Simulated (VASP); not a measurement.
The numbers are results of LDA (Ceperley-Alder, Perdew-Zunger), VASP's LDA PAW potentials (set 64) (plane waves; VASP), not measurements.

Input for VASP

### INCAR
```
SYSTEM = SiC
PREC = Accurate
ENCUT = 620
EDIFF = 1E-6
NELM = 100
ALGO = Normal
LREAL = .FALSE.
LASPH = .TRUE.
ISMEAR = 0
SIGMA = 0.05
LWAVE = .FALSE.
LCHARG = .FALSE.
IBRION = 2
ISIF = 3
NSW = 30
EDIFFG = -0.01
LATTICE_CONSTRAINTS = .FALSE. .FALSE. .TRUE.
```

**POSCAR**
```
SiC
1
    4.4161818157     0.0000000000     0.0000000000
    0.0000000000     3.1251922717     0.0000000000
    0.0000000000     0.0000000000     3.0451769386
Si C
2 2
Direct
  0.9989284617   0.0000000000   0.0000000000
  0.4989284617   0.5000000000   0.5000000000
  0.2510715383   0.0000000000   0.5000000000
  0.7510715383   0.5000000000   0.0000000000
```

### KPOINTS
```
kpoints
0
G
  5 7 7
```

POTCAR, in this order: Si C (LDA.64 set). Program: vasp_std.

Output of the run:

**OSZICAR**
```
       N       E                     dE             d eps       ncg     rms          rms(c)
DAV:   1     0.389729706918E+02    0.38973E+02   -0.81551E+03  1152   0.134E+03
DAV:   2    -0.338840646435E+02   -0.72857E+02   -0.67674E+02  1728   0.205E+02
DAV:   3    -0.371698368123E+02   -0.32858E+01   -0.32675E+01  1508   0.423E+01
DAV:   4    -0.372105361410E+02   -0.40699E-01   -0.40675E-01  1428   0.558E+00
DAV:   5    -0.372112798604E+02   -0.74372E-03   -0.74358E-03  1464   0.706E-01    0.126E+01
DAV:   6    -0.333836601854E+02    0.38276E+01   -0.11608E+01  1440   0.216E+01    0.575E+00
DAV:   7    -0.332746254262E+02    0.10903E+00   -0.10262E+00  1520   0.678E+00    0.237E+00
DAV:   8    -0.332363224629E+02    0.38303E-01   -0.64729E-02  1360   0.182E+00    0.648E-01
DAV:   9    -0.332319413406E+02    0.43811E-02   -0.89083E-03  1436   0.691E-01    0.127E-01
DAV:  10    -0.332319877830E+02   -0.46442E-04   -0.55107E-04  1384   0.185E-01    0.666E-02
DAV:  11    -0.332319891405E+02   -0.13575E-05   -0.22082E-05  1480   0.438E-02    0.193E-02
DAV:  12    -0.332319877197E+02    0.14208E-05   -0.28782E-06  1320   0.117E-02    0.701E-03
DAV:  13    -0.332319876107E+02    0.10907E-06   -0.98281E-07   892   0.645E-03
   1 F= -.33231988E+02 E0= -.33231988E+02  d E =-.332320E+02
```

**OUTCAR**
```
------------------------ aborting loop because EDIFF is reached ----------------------------------------
  FORCE on cell =-STRESS in cart. coord.  units (eV):
  Direction    XX          YY          ZZ          XY          YZ          ZX
  --------------------------------------------------------------------------------------
  Total       -2.5252267     -3.2718392      0.0227924      0.0000000      0.0000000      0.0000000
  in kB      -96.2664030   -124.7286759      0.8688901      0.0000000      0.0000000      0.0000000
  external PRESSURE =     -73.3753963 kB  Pullay stress =       0.0000000 kB
  volume of cell :       42.03
      direct lattice vectors                 reciprocal lattice vectors
     4.416181816  0.000000000  0.000000000     0.226439952  0.000000000  0.000000000
     0.000000000  3.125192272  0.000000000     0.000000000  0.319980313  0.000000000
     0.000000000  0.000000000  3.045176939     0.000000000  0.000000000  0.328388143
  FREE ENERGIE OF THE ION-ELECTRON SYSTEM (eV)
  ---------------------------------------------------
  free  energy   TOTEN  =       -33.2319876107 eV

  energy  without entropy=      -33.2319876107  energy(sigma->0) =      -33.23198761

 reached required accuracy - stopping structural energy minimisation
```
(Selected blocks of OUTCAR.)

**OUTCAR**
```
 val. band max:        8.0409734301   @ k =   0.0000   0.0000   0.0000

 cond. band min:       9.2459455681   @ k =   0.0000   0.0000   0.0000


 Fermi energy:         8.2738513243

 k-point     1 :       0.0000    0.0000    0.0000
  band No.  band energies     occupation
      1      -7.3089      2.00000
      2      -2.3457      2.00000
      3       0.0237      2.00000
      4       4.5893      2.00000
      5       5.0392      2.00000
      6       7.7977      2.00000
      7       7.8267      2.00000
      8       8.0410      2.00000
      9       9.2459      0.00000
     10      12.2029      0.00000
     11      13.8524      0.00000
     12      14.6918      0.00000

 k-point     2 :       0.2000    0.0000    0.0000
  band No.  band energies     occupation
      1      -7.0547      2.00000
      2      -3.5217      2.00000
      3       1.3992      2.00000
      4       4.7992      2.00000
      5       5.2410      2.00000
      6       7.0856      2.00000
      7       7.3100      2.00000
      8       7.6023      2.00000
      9       9.6858      0.00000
     10      12.5110      0.00000
     11      14.0338      0.00000
     12      14.9264      0.00000

 k-point     3 :       0.4000    0.0000    0.0000
  band No.  band energies     occupation
      1      -6.3018      2.00000
      2      -5.0869      2.00000
      3       3.4958      2.00000
      4       5.4066      2.00000
      5       5.4650      2.00000
      6       5.8220      2.00000
      7       6.3240      2.00000
      8       6.6899      2.00000
      9      10.9506      0.00000
     10      12.6746      0.00000
     11      13.4554      0.00000
     12      14.8694      0.00000

 k-point     4 :       0.0000    0.1429    0.0000
  band No.  band energies     occupation
      1      -7.0514      2.00000
      2      -2.2962      2.00000
      3       0.2221      2.00000
      4       3.3701      2.00000
      5       5.2271      2.00000
      6       6.6635      2.00000
...
```

The compound is SiC in the zinc blende structure. This cell is a (110) film, modelled as bulk without a surface, held at an in-plane strain of +2 % and +2 %; only the third axis is free to relax. The cell holds two primitive cells, so one X point of zinc blende folds onto Γ: both band edges printed at Γ don't make the gap direct. The other X points, at (0, 1/2, 1/2) of this cell, aren't on the mesh, so the true conduction band minimum may lie lower than the one printed.
